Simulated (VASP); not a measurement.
Method: PBE GGA, VASP's PBE PAW potentials (set 64) (plane waves; VASP 6.6.1).

A VASP calculation is set up with these files.

**POSCAR**
```
PtTe2
1
    2.0420442728    -3.5369240395     0.0000000000
    2.0420442728     3.5369240395     0.0000000000
    0.0000000000     0.0000000000     5.3828961493
Te Pt
2 1
Direct
  0.3333330000   0.6666670000   0.2532536972
  0.6666670000   0.3333330000   0.7467463028
  1.0000000000   0.0000000000   0.0000000000
```

File KPOINTS:
```
Automatic mesh
0
Gamma
8 8 5
0 0 0
```

INCAR:
```
LREAL=.False.   # projection in real space or not
ALGO=Normal   # blocked Davidson
ENCUT=530
SYSTEM=PtTe2
IBRION=6   # finite differences
LWAVE=.False.
SIGMA=0.1
PREC=Accurate
LCHARG=.False.
LASPH=.True.   # aspherical one-centre terms
KBLOWUP=.False.
LMAXMIX=6   # l cut-off of mixed one-centre charges
POTIM=0.015
NFREE=2
NELM=100
ISIF=3   # ions, shape and volume
GGA=PE
ISMEAR=1   # Methfessel-Paxton
EDIFF=1E-7   # SCF stop (eV)
NSW=1   # most ionic steps
```

POTCAR, in this order: Te Pt (PBE.64 set). Program: vasp_std.

The resulting files:

OUTCAR:
```
 ion  position               nearest neighbor table
   1  0.333  0.667  0.253-   3 2.72   3 2.72   3 2.72   2 3.55   2 3.55   2 3.55   2 3.60   2 3.60
                             2 3.60
   2  0.667  0.333  0.747-   3 2.72   3 2.72   3 2.72   1 3.55   1 3.55   1 3.55   1 3.60   1 3.60
                             1 3.60
   3  0.000  0.000  0.000-   1 2.72   2 2.72   2 2.72   1 2.72   2 2.72   1 2.72
  LATTYP: Found a hexagonal cell.
 ALAT       =     4.0840882059
 C/A-ratio  =     1.3180166240
 Subroutine PRICEL returns:
 Original cell was already a primitive cell.
 Subroutine GETGRP returns: Found 12 space group operations
The static configuration has the point symmetry D_3d.
The dynamic configuration has the point symmetry D_3d.
 Subroutine INISYM returns: Found 12 space group operations
 Subroutine IBZKPT returns following result:
 Found     40 irreducible k-points:

 Following reciprocal coordinates:
            Coordinates               Weight
  0.000000  0.000000  0.000000      1.000000
  0.125000  0.000000  0.000000      6.000000
  0.250000  0.000000  0.000000      6.000000
  0.375000  0.000000  0.000000      6.000000
  0.500000  0.000000  0.000000      3.000000
  0.125000  0.125000  0.000000      6.000000
  0.250000  0.125000  0.000000     12.000000
  0.375000  0.125000  0.000000     12.000000
  0.250000  0.250000  0.000000      6.000000
  0.375000  0.250000  0.000000      6.000000
  0.000000  0.000000  0.200000      2.000000
  0.125000  0.000000  0.200000      6.000000
  0.250000  0.000000  0.200000      6.000000
  0.375000  0.000000  0.200000      6.000000
  0.500000  0.000000  0.200000      6.000000
 -0.375000  0.000000  0.200000      6.000000
 -0.250000  0.000000  0.200000      6.000000
 -0.125000  0.000000  0.200000      6.000000
  0.125000  0.125000  0.200000     12.000000
  0.250000  0.125000  0.200000     12.000000
...
```

File OUTCAR:
```


   1 f  =    4.826666 THz    30.326838 2PiTHz  161.000251 cm-1    19.961478 meV

   2 f  =    4.826666 THz    30.326834 2PiTHz  161.000233 cm-1    19.961476 meV

   3 f  =    4.712367 THz    29.608677 2PiTHz  157.187652 cm-1    19.488776 meV

   4 f  =    4.344849 THz    27.299494 2PiTHz  144.928577 cm-1    17.968845 meV

   5 f  =    3.028843 THz    19.030783 2PiTHz  101.031333 cm-1    12.526283 meV

   6 f  =    3.028843 THz    19.030781 2PiTHz  101.031322 cm-1    12.526282 meV

   7 f/i=    0.000168 THz     0.001056 2PiTHz    0.005606 cm-1     0.000695 meV

   8 f/i=    0.001292 THz     0.008119 2PiTHz    0.043101 cm-1     0.005344 meV

   9 f/i=    0.001292 THz     0.008119 2PiTHz    0.043101 cm-1     0.005344 meV

 ELASTIC MODULI CONTR FROM IONIC RELAXATION (kBar)
 Direction    XX          YY          ZZ          XY          YZ          ZX
 --------------------------------------------------------------------------------
 XX        -357.3283   -222.4756   -392.3400     -0.0000   -153.5394     -0.0000
 YY        -222.4756   -357.3281   -392.3399      0.0000    153.5393      0.0000
 ZZ        -392.3400   -392.3399   -530.9750      0.0000     -0.0000      0.0000
 XY          -0.0000      0.0000      0.0000    -67.4263     -0.0000   -153.5394
 YZ        -153.5394    153.5393     -0.0000     -0.0000   -349.6311     -0.0000
 ZX          -0.0000      0.0000      0.0000   -153.5394     -0.0000   -349.6312
 --------------------------------------------------------------------------------

 TOTAL ELASTIC MODULI (kBar)
 Direction    XX          YY          ZZ          XY          YZ          ZX
 --------------------------------------------------------------------------------
 XX        1388.4452    471.4247    265.0630     -0.0000     95.1692     -0.0000
 YY         471.4247   1388.4446    265.0629      0.0000    -95.1692      0.0000
 ZZ         265.0630    265.0629    378.3252      0.0000     -0.0000      0.0000
 XY          -0.0000      0.0000      0.0000    458.5101     -0.0000     95.1691
 YZ          95.1692    -95.1692     -0.0000     -0.0000    168.1231     -0.0000
 ZX          -0.0000      0.0000      0.0000     95.1691     -0.0000    168.1229
 --------------------------------------------------------------------------------
```
(Selected blocks of OUTCAR.)

Tensors are in the Cartesian frame of the cell as typed. Finite-difference elastic constants of metals are sensitive to mesh and smearing; shear constants can be off by tens of GPa.

The compound is PtTe2 in the 1T layered structure. It was relaxed first, which changed the volume by +6 %.
